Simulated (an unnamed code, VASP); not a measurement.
**MoS3: VASP beside the unnamed code**

One calculation is typed for both programs; each brings its own data sets and cutoff. How far apart do they land? The cell is generated by rule, not measured, and may not be a known phase. The cell is taken from a series of runs on this material, whose earlier steps may have relaxed, scaled, displaced or heated it; both programs get it as it stands.

Calculated with the unnamed code; plane waves, with VASP 6.6.1 beside it; relaxation of cell and atoms at PBEsol.

The structure was built from a prototype and need not be the compound's stable phase.

## 1. The structure

It takes space group Pm-3m (No. 221, cubic). The conventional cell has a = 4.630 Å, b = 4.630 Å, c = 4.630 Å, α = 90.00°, β = 90.00°, γ = 90.00°. Nearest to Mo lie 6 S at 2.31 Å. Nearest to S lie 2 Mo at 2.31 Å. Farther neighbours and most contacts between anions are not listed.

Coordinates:

```xyz
4
Lattice="4.6298 0.0000 0.0000 0.0000 4.6298 0.0000 0.0000 0.0000 4.6298" Properties=species:S:1:pos:R:3 pbc="T T T"
Mo    0.0000    0.0000    0.0000
S     0.0000    0.0000    2.3149
S     0.0000    2.3149    0.0000
S     2.3149    0.0000    0.0000
```

## 2. VASP: relaxation of cell and atoms, PBEsol

The relaxed volume is the usual yardstick between codes: its relative difference is about their pressure difference at one cell divided by the bulk modulus.

Lines of VASP's logs that name or quote its potential files are left out.

Input file INCAR:

```
SYSTEM = MoS3
PREC = Accurate
ENCUT = 500
EDIFF = 1E-07
NELM = 120
ISMEAR = 0
SIGMA = 0.1
LREAL = .FALSE.
ALGO = Normal
GGA = PS
NBANDS = 22
LASPH = .TRUE.
LORBIT = 11
LWAVE = .FALSE.
LCHARG = .FALSE.
ISIF = 3
IBRION = 2
NSW = 80
EDIFFG = -0.005
GGA_COMPAT = .FALSE.
NELMIN = 4
KPAR = 2
```

Input file POSCAR:

```
MoS3
1.0
    4.6297640000      0.0000000000      0.0000000000
    0.0000000000      4.6297640000      0.0000000000
    0.0000000000      0.0000000000      4.6297640000
Mo S
1 3
Direct
    0.0000000000      0.0000000000      0.0000000000
    0.0000000000      0.0000000000      0.5000000000
    0.0000000000      0.5000000000      0.0000000000
    0.5000000000      0.0000000000      0.0000000000
```

Input file KPOINTS:

```
Automatic mesh
0
Gamma
8 8 8
0 0 0
```

PAW data sets: Mo_sv and S (PBE family, release 64).

Launch:

```sh
mpirun -np 2 vasp_std
```

Numbers of over 12 decimals in the logs are rounded to 6 here.

The log of the run:

```text
[banner, memory and clock lines left out]
running    2 mpi-ranks, on    1 nodes
 distrk:  each k-point on    1 cores,    2 groups
 distr:  one band on    1 cores,    1 groups

 POSCAR found type information on POSCAR MoS
 POSCAR found :  2 types and       4 ions
|                                                                             |
|               ----> ADVICE to this user running VASP <----                  |
|                                                                             |
|     You enforced a specific xc type in the INCAR file but a different       |
|     [... a line on the potential file left out ...]
|     I HOPE YOU KNOW WHAT YOU ARE DOING!                                     |
|                                                                             |

 LDA part: xc-table for (Slater+PW92), standard interpolation
 POSCAR, INCAR and KPOINTS ok, starting setup
 FFT: planning ... GRIDC
 FFT: planning ... GRID_SOFT
 FFT: planning ... GRID
 WAVECAR not read
 entering main loop
       N       E                     dE             d eps       ncg     rms          rms(c)
DAV:   1     0.210200139646E+03    0.21020E+03   -0.15047E+04  1684   0.127E+03
DAV:   2    -0.155834548916E+02   -0.22578E+03   -0.21404E+03  1980   0.301E+02
DAV:   3    -0.275763418105E+02   -0.11993E+02   -0.11600E+02  1908   0.633E+01
DAV:   4    -0.278043010818E+02   -0.22796E+00   -0.22758E+00  1842   0.946E+00
DAV:   5    -0.278102750106E+02   -0.59739E-02   -0.59731E-02  1904   0.149E+00    0.275E+01
DAV:   6    -0.273026993606E+02    0.50758E+00   -0.12233E+01  1666   0.298E+01    0.126E+01
DAV:   7    -0.251797439751E+02    0.21230E+01   -0.94335E+00  1708   0.233E+01    0.798E+00
DAV:   8    -0.249933534709E+02    0.18639E+00   -0.58407E-01  1612   0.612E+00    0.144E+00
DAV:   9    -0.249877377000E+02    0.56158E-02   -0.40097E-02  1830   0.126E+00    0.615E-01
DAV:  10    -0.249876215748E+02    0.11613E-03   -0.26595E-03  1684   0.427E-01    0.196E-01
DAV:  11    -0.249881189932E+02   -0.49742E-03   -0.68263E-04  1668   0.186E-01    0.597E-02
DAV:  12    -0.249882684993E+02   -0.14951E-03   -0.10261E-04  1720   0.589E-02    0.134E-02
DAV:  13    -0.249883223427E+02   -0.53843E-04   -0.44144E-05  1618   0.319E-02    0.107E-02
DAV:  14    -0.249883246739E+02   -0.23312E-05   -0.20142E-06  1822   0.808E-03    0.449E-03
DAV:  15    -0.249883254751E+02   -0.80120E-06   -0.83995E-07  1594   0.457E-03    0.818E-04
DAV:  16    -0.249883255446E+02   -0.69485E-07   -0.76614E-08  1342   0.168E-03
   1 F= -.24988326E+02 E0= -.24983201E+02  d E =-.249883E+02
 curvature:   0.00 expect dE= 0.000E+00 dE for cont linesearch  0.000E+00
 trial: gam= 0.00000 g(F)=  0.000E+00 g(S)=  0.716E-04 ort = 0.000E+00 (trialstep = 0.100E+01)
 search vector abs. value=  0.716E-04
 bond charge predicted
       N       E                     dE             d eps       ncg     rms          rms(c)
DAV:   1    -0.249890880819E+02   -0.76261E-03   -0.15755E-02  1726   0.110E+00    0.311E-01
DAV:   2    -0.249886976565E+02    0.39043E-03   -0.26106E-03  1726   0.510E-01    0.128E-01
DAV:   3    -0.249883549029E+02    0.34275E-03   -0.49799E-04  1660   0.206E-01    0.458E-02
DAV:   4    -0.249883184517E+02    0.36451E-04   -0.15925E-04  1642   0.943E-02    0.218E-02
DAV:   5    -0.249883213072E+02   -0.28555E-05   -0.37405E-06  2102   0.142E-02    0.149E-02
DAV:   6    -0.249883236219E+02   -0.23147E-05   -0.10467E-06  1624   0.641E-03    0.212E-03
DAV:   7    -0.249883234794E+02    0.14253E-06   -0.20238E-07  1434   0.327E-03    0.104E-03
DAV:   8    -0.249883234629E+02    0.16445E-07   -0.23502E-08  1028   0.130E-03
   2 F= -.24988323E+02 E0= -.24983234E+02  d E =0.208170E-05
 trial-energy change:    0.000002  1 .order    0.000003   -0.000072    0.000077
 step:   0.4889(harm=  0.4802)  dis= 0.00000  next Energy=   -24.988343 (dE=-0.176E-04)
 bond charge predicted
       N       E                     dE             d eps       ncg     rms          rms(c)
DAV:   1    -0.249885446065E+02   -0.22113E-03   -0.41165E-03  1702   0.564E-01    0.158E-01
DAV:   2    -0.249884454179E+02    0.99189E-04   -0.68437E-04  1702   0.261E-01    0.656E-02
DAV:   3    -0.249883553198E+02    0.90098E-04   -0.12996E-04  1648   0.105E-01    0.236E-02
DAV:   4    -0.249883450423E+02    0.10277E-04   -0.41328E-05  1624   0.483E-02    0.110E-02
DAV:   5    -0.249883443199E+02    0.72244E-06   -0.99732E-07  2060   0.731E-03    0.755E-03
DAV:   6    -0.249883432501E+02    0.10698E-05   -0.26161E-07  1528   0.324E-03    0.110E-03
DAV:   7    -0.249883433151E+02   -0.65036E-07   -0.57378E-08  1082   0.175E-03
   3 F= -.24988343E+02 E0= -.24983236E+02  d E =-.177705E-04
 curvature:  -0.24 expect dE=-0.136E-08 dE for cont linesearch -0.136E-08
 trial: gam= 0.00000 g(F)=  0.492E-67 g(S)=  0.568E-08 ort =-0.638E-06 (trialstep = 0.898E+00)
 search vector abs. value=  0.578E-08
 reached required accuracy - stopping structural energy minimisation
```

OUTCAR, selected parts (step 2):

```text
ion  position               nearest neighbor table
   1  0.000  0.000  0.000-   2 2.31   3 2.31   4 2.31   2 2.31   3 2.31   4 2.31
   2  0.000  0.000  0.500-   1 2.31   1 2.31
   3  0.000  0.500  0.000-   1 2.31   1 2.31
   4  0.500  0.000  0.000-   1 2.31   1 2.31

  LATTYP: Found a simple cubic cell.
 ALAT       =     4.6297640000

 Subroutine GETGRP returns: Found 48 space group operations
 (whereof 48 operations were pure point group operations)

The static configuration has the point symmetry O_h .

 Found     35 irreducible k-points:

   k-points           NKPTS =     35   k-points in BZ     NKDIM =     35   number of bands    NBANDS=     22

   dimension x,y,z NGX =    36 NGY =   36 NGZ =   36
   dimension x,y,z NGXF=    72 NGYF=   72 NGZF=   72

   ENCUT  =  500.0 eV  36.75 Ry    6.06 a.u.   8.44  8.44  8.44*2*pi/ulx,y,z

   NELECT =      32.0000    total number of electrons

 k-points in reciprocal lattice and weights: Automatic mesh
   0.00000000  0.00000000  0.00000000       0.002
   0.12500000  0.00000000  0.00000000       0.012
   0.25000000  0.00000000  0.00000000       0.012
   0.37500000  0.00000000  0.00000000       0.012
   0.50000000  0.00000000  0.00000000       0.006
   0.12500000  0.12500000  0.00000000       0.023
   0.25000000  0.12500000  0.00000000       0.047
   0.37500000  0.12500000  0.00000000       0.047
   0.50000000  0.12500000  0.00000000       0.023
[...]
0.50000000  0.50000000  0.37500000       0.012
   0.50000000  0.50000000  0.50000000       0.002

 average (electrostatic) potential at core
       1 -79.2246       2 -88.3450       3 -88.3450       4 -88.3450

 E-fermi :   3.1805

 k-point     1 :       0.0000    0.0000    0.0000
  band No.  band energies     occupation
    ...
     15       2.1045      2.00000
     16       2.1045      2.00000
     17       2.8244      2.00000
     18       2.8244      2.00000
     19       2.8244      2.00000
     20       3.9084      0.00000
     21       3.9084      0.00000
     22       7.6693      0.00000

 k-point     2 :       0.1250    0.0000    0.0000
  band No.  band energies     occupation
    ...
     15       2.0992      2.00000
     16       2.4306      2.00000
     17       2.4306      2.00000
     18       3.0899      1.80026
     19       3.0899      1.80026
     20       3.9137      0.00000
     21       4.7822      0.00000
     22       7.8975      0.00000

 k-point     3 :       0.2500    0.0000    0.0000
  band No.  band energies     occupation
    ...
     13       1.3668      2.00000
     14       1.5486      2.00000
     15       1.8666      2.00000
     16       2.5517      2.00000
     17       2.5517      2.00000
     18       3.8309      0.00000
     19       3.8309      0.00000
     20       3.9248      0.00000
     21       5.7660      0.00000
     22       8.5745      0.00000

  Total        0.0003963      0.0003963      0.0003963      0.0000000     -0.0000000      0.0000000
  in kB        0.0064030      0.0064030      0.0064030      0.0000000     -0.0000000      0.0000000
  external PRESSURE =       0.0064030 kB  Pullay stress =       0.0000000 kB

  energy-cutoff  :      500.00
  volume of cell :       99.16
      direct lattice vectors                 reciprocal lattice vectors
     4.628549634 -0.000000000  0.000000000     0.216050400 -0.000000000 -0.000000000
     0.000000000  4.628549634 -0.000000000     0.000000000  0.216050400 -0.000000000
     0.000000000  0.000000000  4.628549634    -0.000000000  0.000000000  0.216050400

 POSITION                                       TOTAL-FORCE (eV/Angst)
 -----------------------------------------------------------------------------------
      0.00000      0.00000      0.00000         0.000000      0.000000      0.000000
      0.00000      0.00000      2.31427        -0.000000     -0.000000      0.000000
      0.00000      2.31427     -0.00000         0.000000      0.000000      0.000000
      2.31427     -0.00000      0.00000         0.000000     -0.000000      0.000000
 -----------------------------------------------------------------------------------
    total drift:                                0.000000     -0.000000     -0.000000

  FREE ENERGIE OF THE ION-ELECTRON SYSTEM (eV)
  ---------------------------------------------------
  free  energy   TOTEN  =       -24.9883433151 eV

  energy  without entropy=      -24.9781280575  energy(sigma->0) =      -24.98323569

 reached required accuracy - stopping structural energy minimisation

 total charge
# of ion       s       p       d       tot
------------------------------------------
    1        2.320   6.246   3.897  12.463
    2        1.352   2.315   0.000   3.667
    3        1.352   2.315   0.000   3.667
    4        1.352   2.315   0.000   3.667
--------------------------------------------------
tot          6.376  13.191   3.897  23.465

[... 3 further parts left out ...]
```

CONTCAR:

```
MoS3
   1.00000000000000
     4.6285496336880554   -0.0000000000000000    0.0000000000000000
     0.0000000000000000    4.6285496336880554   -0.0000000000000000
     0.0000000000000000    0.0000000000000000    4.6285496336880554
  Mo              S
     1     3
Direct
     0.0000000000000000    0.0000000000000000    0.0000000000000000
     0.0000000000000000    0.0000000000000000    0.5000000000000000
     0.0000000000000000    0.5000000000000000    0.0000000000000000
     0.5000000000000000    0.0000000000000000    0.0000000000000000
```

This run has no spin polarisation, so a moment on Mo, if there is one, isn't seen. The PAW data sets were made with PBE, which is usual practice but a small mismatch for other functionals. The run keeps the 48 symmetry operations of its start, so it cannot find a distortion of lower symmetry.

## 3. The unnamed code: relaxation of cell and atoms, PBEsol

Unnamed-code runs on norm-conserving files of PseudoDojo.

The same cell, functional, mesh and smearing now go to the unnamed code, which takes its cutoff from its data sets.

Input file input.yaml:

```yaml
crystal:
  lattice:
    - [4.6297635564, 0.0, 0.0]
    - [0.0, 4.6297635564, 0.0]
    - [0.0, 0.0, 4.6297635564]
  atoms:
    - { symbol: Mo, position: [0.0, 0.0, 0.0] }
    - { symbol: S, position: [0.0, 0.0, 0.5] }
    - { symbol: S, position: [0.0, 0.5, 0.0] }
    - { symbol: S, position: [0.5, 0.0, 0.0] }
kpoints:
  mp_grid: { grid: [8, 8, 8] }
hamiltonian:
  xc: pbesol
  pseudopotentials: { kind: nc, accuracy: standard }
scf:
  occupations: { method: gaussian, width: 0.1 }
output:
  forces: true
  stress: true
  eigenvalues: true
relax:
  adjacent_minimum: "off"
  f_tol: 0.005
  max_steps: 80
  cell: { stress_tol: 0.05 }
```

Launch:

```sh
dft run input.yaml --threads 4 --pin off --max-ram 7168MiB --backend cpu --events-out ev --progress --plain --runs-dir out
```

The log of the run:

```text
Engine: dft, aarch64-unknown-linux-gnu
Pseudopotentials: kind: nc
Pseudopotential: Mo, nc, valence charge 14, recommended cutoff 1088.45545 eV (normal), Mo.nc.paw (PseudoDojo's, or run here from an input of PseudoDojo's; its table is named by hamiltonian.pseudopotentials.accuracy)
Pseudopotential: S, nc, valence charge 6, recommended cutoff 707.496042 eV (normal), S.nc.paw (PseudoDojo's, or run here from an input of PseudoDojo's; its table is named by hamiltonian.pseudopotentials.accuracy)
Functional definition: PBEsol
  exchange = pbesol_x
  correlation = pbesol_c
Crystal: 4 atoms, lattice volume = 99.238 Å³
Basis set: ecut = 1088.45545 eV, 8217 PW (Γ), exchange–correlation on 100×100×100 points (8 copies of the dense FFT grid, shifted against one another)
Bands: 20, of which v1, the nominal top of the filled ones, is band 16 counted from 1 (15 counted from 0)
Symmetry: 48 space group operations
Space group: Pm-3m (ITA 221), of the structure as read, at distance tolerance 4.6e-5 Å
k-points: 35 of 512
Non-local potential: Mo, projectors of the file, l = 0: 2, l = 1: 2, l = 2: 2
Non-local potential: S, projectors of the file, l = 0: 2, l = 1: 2, l = 2: 2
Initial density: superposition of atomic densities (chi_scale 0.1, normalization cell, long waves kept (reshape's long-wave potential 0.00 eV rms))
Initial wavefunctions: pseudopotential atomic-orbital guess
Functional: x = pbesol(κ = 0.804, μ = 0.123457), c = pbesol(β = 0.046)
SCF iter   1: F=—  HF=-2812.879612 eV  |F-HF|=—  |Δ(HF+E_count)|=         —  Δρ=6.73e-2  dr2=7.01e0  ethr=3.10e-3  ⟨swp⟩=8.0  Hψ=4281  notcnv=0
preconditioner: auto → LDOS  [metal: Δε(μ)=0.006 eV  Ē_g=7.456 eV  σ=0.100 eV  W_gap=0.04  n_scr=18 (ndim 8)  ℏωp=18.3 eV  f_vac=0.103  D(μ)=4.37/eV (n_scr^D=32)  β→1.0]
SCF iter   2: F=—  HF=-2811.747728 eV  |F-HF|=—  |Δ(HF+E_count)|=    1.13e0  Δρ=1.36e-2  dr2=6.52e-2  ethr=3.10e-3  ⟨swp⟩=3.4  Hψ=1829  notcnv=0
SCF iter   3: F=—  HF=-2811.742047 eV  |F-HF|=—  |Δ(HF+E_count)|=   5.68e-3  Δρ=2.79e-3  dr2=9.74e-3  ethr=2.04e-4  ⟨swp⟩=2.9  Hψ=1345  notcnv=0
SCF iter   4: F=—  HF=-2811.741002 eV  |F-HF|=—  |Δ(HF+E_count)|=   1.05e-3  Δρ=2.82e-4  dr2=3.67e-5  ethr=3.04e-5  ⟨swp⟩=2.1  Hψ=881  notcnv=0
SCF iter   5: F=—  HF=-2811.740743 eV  |F-HF|=—  |Δ(HF+E_count)|=   2.58e-4  Δρ=5.11e-5  dr2=1.48e-6  ethr=1.15e-7  ⟨swp⟩=3.0  Hψ=1469  notcnv=0
SCF iter   6: F=-2811.740743 eV  HF=-2811.740743 eV  |F-HF|=3.69e-8  |Δ(HF+E_count)|=   1.04e-7  Δρ=9.60e-6  dr2=6.65e-8  ethr=3.13e-10  ⟨swp⟩=10.2  Hψ=4594  notcnv=0
SCF 1 converged in 6 iterations: F = -2811.740743 eV  dr2 = 6.65e-8
relax step   1: F+E_penalty+E_count = -2811.74074303 eV  Δ(F+E_penalty+E_count) = +0.000e0 eV  max|allowed force component| = 5.588e-30 eV/Å  Δτ_max = 0.0000 Å  P = +0.013 GPa  Ω = 99.238 Å³  (6 SCF iters, dr2 threshold 1.00e-7 eV, accepted)
Initial density: handed on by an earlier stage of this run
Initial wavefunctions: pseudopotential atomic-orbital guess (no wavefunctions were taken with the density)
iter 1 solved again at ethr=2.20e-6 eV; its pass at ethr=3.10e-3 eV (dr2=7.05e-4 eV) is discarded
SCF iter   1: F=—  HF=-2811.741014 eV  |F-HF|=—  |Δ(HF+E_count)|=         —  Δρ=1.15e-5  dr2=7.19e-8  ethr=2.20e-6  ⟨swp⟩=3.9  Hψ=6661  notcnv=0
eigensolver tolerance schedule: the retry pair's looser diagonalisation over-reported the residual by 9806.87 of it (diagonalisation noise at an unbounded share of the residual, at the tolerance the schedule requests for it); recorded, not acted on — ethr = c·dr2/N_el stays at c = 1.0e-1
preconditioner: auto → LDOS  [metal: Δε(μ)=0.038 eV  Ē_g=6.856 eV  σ=0.100 eV  W_gap=0.21  n_scr=18 (ndim 8)  ℏωp=18.3 eV  f_vac=0.143  D(μ)=1.99/eV (n_scr^D=6)  β→1.0]
SCF iter   2: F=—  HF=-2811.740743 eV  |F-HF|=—  |Δ(HF+E_count)|=   2.71e-4  Δρ=4.20e-6  dr2=2.17e-8  ethr=2.25e-10  ⟨swp⟩=4.1  Hψ=2191  notcnv=0
SCF iter   3: F=—  HF=-2811.740743 eV  |F-HF|=—  |Δ(HF+E_count)|=   2.34e-9  Δρ=1.17e-6  dr2=1.82e-9  ethr=6.79e-11  ⟨swp⟩=2.5  Hψ=1062  notcnv=0
SCF iter   4: F=-2811.740743 eV  HF=-2811.740743 eV  |F-HF|=3.64e-12  |Δ(HF+E_count)|=  1.03e-10  Δρ=2.12e-7  dr2=2.07e-11  ethr=1.00e-12  ⟨swp⟩=7.5  Hψ=4581  notcnv=0
SCF 2 converged in 4 iterations: F = -2811.740743 eV  dr2 = 2.07e-11
relax step   2: F+E_penalty+E_count = -2811.74074306 eV  Δ(F+E_penalty+E_count) = -3.058e-8 eV  max|allowed force component| = 5.333e-30 eV/Å  Δτ_max = 0.0000 Å  P = +0.013 GPa  Ω = 99.238 Å³  stress off target by 1.34e-2 GPa  SCF on the basis re-selected at this cell (its energy is not comparable with the rows above)  (4 SCF iters)
basis re-selected at this cell: Δ(F+E_penalty+E_count) = -3.058e-8 eV, ΔP = +0.000 GPa vs the last step (what re-selecting the basis moved, of the pressure what is left beyond the Pulay correction that the steps carried, after the strain that the cell walked since its last selection, with what the two solves' SCF thresholds leave and, on support functions, any second-order correction that the steps lacked; it is no m [...]
SCF converged after 4 iterations
Free energy (F): -2811.740743 eV
Harris-Foulkes:  -2811.740743 eV  (|F-HF|=3.64e-12)
Internal energy: -2811.730768 eV  (E = F + TS)
E sigma→0 (E₀):  -2811.735756 eV
Entropy (-TS):   -0.009975 eV (-2.494 meV/atom)
Fermi energy:    5.310918 eV
--- Per-component energies (eV) ---
  E_band       = -299.640226
  E_kinetic    = 914.534597
  E_local      = -2841.199000  (includes V_loc(G=0)·N_el)
  E_nonlocal   = 359.387243
  E_hartree    = 900.537792
  E_xc         = -532.781728
  E_vxc        = -533.438685  (∫ρ·V_xc dr)
  E_ewald      = -1612.209673
  E_smearing   = -0.009975  (= −TS)
  E_closure    = 0.000000  (closes the sum)
  Σ components = -2811.740743   (vs F -2811.740743, Δ=0.00e0)
--- Forces (eV/Å), atoms counted from 1 ---
  atom   1  Mo    -0.00000000    -0.00000000     0.00000000
  atom   2  S      0.00000000     0.00000000     0.00000000
  atom   3  S      0.00000000    -0.00000000     0.00000000
  atom   4  S      0.00000000    -0.00000000    -0.00000000
  max |Σ_I F_I| component: 6.61e-30 eV/Å
--- Stress (GPa, compression-positive) ---
        0.013432       0.000000       0.000000
        0.000000       0.013432       0.000000
        0.000000       0.000000       0.013432
  P = ⅓ Tr σ = 0.0134 GPa (0.134 kbar)
--- Band table (eV; the first three rows and the last of 35) ---
  k-point 0: bands = [... 12 lower, 3.6580, 4.2417, 4.2417, 4.2417, 4.9537, 4.9537, 4.9537, 6.0169]
  k-point 1: bands = [... 12 lower, 3.6629, 4.1694, 4.2300, 4.5635, 4.5635, 5.2189, 5.2189, 6.0222]
  k-point 2: bands = [... 12 lower, 3.5018, 3.6749, 4.0044, 4.6832, 4.6832, 5.9581, 5.9581, 6.0332]
  k-point 34: bands = [... 12 lower, 0.3671, 5.7853, 5.7853, 5.7853, 7.0943, 7.0943, 7.0943, 9.9568]
--- Relaxed structure (1 steps of the walk, 1 accepted, 1 SCFs on fresh bases) ---
  F+E_penalty+E_count = -2811.74074306 eV   max|allowed force component| = 5.333e-30 eV/Å   (the final SCF, on the basis selected at the relaxed cell)
  cell:  # Å, volume = 99.2376 Å³
    - [4.6297635564, 0.0, 0.0]
    - [0.0, 4.6297635564, 0.0]
    - [0.0, 0.0, 4.6297635564]
  atoms:
    - { symbol: Mo, position: [0.0, 0.0, 0.0] }
    - { symbol: S, position: [0.0, 0.0, 0.5] }
    - { symbol: S, position: [0.0, 0.5, 0.0] }
    - { symbol: S, position: [0.5, 0.0, 0.0] }
```

Elapsed: 7.9 s, on 4 threads of Arm Neoverse V2, shared host.

Reading the cycles: dr2 is the Hartree energy of the density residual (eV), the measure of convergence; HF is the Harris–Foulkes estimate of the energy, which meets the free energy F at convergence.

## 4. Comparison

Known differences besides the potentials themselves: the cutoff is 1088.46 eV in the unnamed code and 500 eV in VASP; the unnamed code adds a Pulay correction to the stress that steers its cell, VASP none. Total energies have different zeros and are not compared.

Compared:

| quantity | unnamed code | VASP | difference |
| --- | --- | --- | --- |
| volume (Å³) | 99.24 | 99.16 | +0.08 % |
| edge a after relaxation, in the typed setting (Å) | 4.630 | 4.628 | +0.03 % |

(Continued in part 2 of 2.)

[Lines on the potential files, build, host, timing and source positions are cut from VASP's logs without a mark.]

[Logs are printed without paths, hosts, clocks, repeated set-up lines and the standing remarks that a program may print on its own settings, such as how far it seeks lower states.]

[Hosts, paths, dates, database ids (printed as entryN), source tags and the programs' standing remarks are cut or masked in the printed files.]
